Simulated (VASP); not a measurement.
Given:

```xyz
6
Lattice="1.4966 -2.5921 0.0000 1.4966 2.5921 0.0000 0.0000 0.0000 11.2428" Properties=species:S:1:pos:R:3 pbc="T T T"
W      1.4966     0.8640     2.8107
W      1.4966    -0.8640     8.4321
Se     1.4966     0.8640    10.1305
Se     1.4966    -0.8640     4.5091
Se     1.4966    -0.8640     1.1123
Se     1.4966     0.8640     6.7337
```

These are LDA (Ceperley-Alder, Perdew-Zunger), VASP's LDA PAW potentials (set 64) (plane waves; VASP 6.6.1) values and carry that method's errors. Run with 500 eV cut-off, 12×12×3 Γ-centred mesh, first-order Methfessel-Paxton smearing of 0.10 eV, potentials W_sv Se.

Problem. The ions, cell shape and volume at an external pressure of 45.0 GPa are relaxed. Which structure does the run end with?

Solution. 
```xyz
6
Lattice="1.4961 -2.5914 0.0000 1.4961 2.5914 0.0000 0.0000 0.0000 11.2634" Properties=species:S:1:pos:R:3 pbc="T T T"
W      1.4961     0.8638     2.8159
W      1.4961    -0.8638     8.4476
Se     1.4961     0.8638    10.1468
Se     1.4961    -0.8638     4.5151
Se     1.4961    -0.8638     1.1166
Se     1.4961     0.8638     6.7483
```
Space group P6_3/mmc (194), at a tolerance of 0.03 Å.

Problem. How do energy and volume change from the first to the last step?

Solution. The energy (σ→0) changes by -5.2 meV/atom and the volume by +0.1 %, in 5 ionic steps.

The compound is WSe2 in the 2H layered structure. This run relaxes it under an external pressure of 45 GPa. Symmetry was kept, so distortions that lower it aren't found.
